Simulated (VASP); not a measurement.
All values below come from LDA (Ceperley-Alder, Perdew-Zunger), VASP's LDA PAW potentials (set 64) (plane waves; VASP).

VASP ran on this input.

**POSCAR**
```
HgS
1
   -0.0000000000     2.9149292129     2.9149292129
    2.9149292129    -0.0000000000     2.9149292129
    2.9149292129     2.9149292129    -0.0000000000
Hg S
1 1
Direct
  0.0000000000   0.0000000000   0.0000000000
  0.2500000000   0.2500000000   0.2500000000
```

**INCAR**
```
SYSTEM=HgS
PREC=Accurate; ENCUT=500; LREAL=.False.
LASPH=.True.
EDIFF=1E-6; NELM=100; ALGO=Normal
LMAXMIX=6
ISMEAR=1; SIGMA=0.1
IBRION=2; NSW=40; ISIF=3
EDIFFG=-0.02
LWAVE=.False.; LCHARG=.False.
```

**KPOINTS**
```
Automatic mesh
0
Gamma
11 11 11
0 0 0
```

POTCAR, in this order: Hg S (LDA.64 set). Program: vasp_std.

Unless said otherwise, spin-orbit coupling is left out, though it shifts the bands of the heavy elements here.

Problem. What does the run give for the energy per atom (σ→0), band gap (on the k-mesh)?

Solution. 
| Property | Result |
|---|---|
| energy per atom (σ→0) | -2.989 eV/atom |
| band gap (on the k-mesh) | none (metal, semimetal or under 0.01 eV) |

OSZICAR:
```
...
DAV:   5    -0.640767298842E+01   -0.53594E-03   -0.53594E-03  1786   0.659E-01    0.113E+01
DAV:   6    -0.599918691693E+01    0.40849E+00   -0.86683E-01  2174   0.150E+01    0.838E+00
DAV:   7    -0.598327757932E+01    0.15909E-01   -0.16423E-01  1516   0.350E+00    0.350E+00
DAV:   8    -0.597837879188E+01    0.48988E-02   -0.21888E-02  1556   0.218E+00    0.262E-01
DAV:   9    -0.597796145914E+01    0.41733E-03   -0.25965E-03  1686   0.889E-01    0.721E-02
DAV:  10    -0.597794778628E+01    0.13673E-04   -0.18150E-04  1596   0.158E-01    0.608E-02
DAV:  11    -0.597794810259E+01   -0.31631E-06   -0.94785E-06  1761   0.250E-02
   1 F= -.59779481E+01 E0= -.59779953E+01  d E =-.597795E+01
```

The compound is HgS in the zinc blende structure, metacinnabar; cinnabar is the stable form. It was relaxed first.
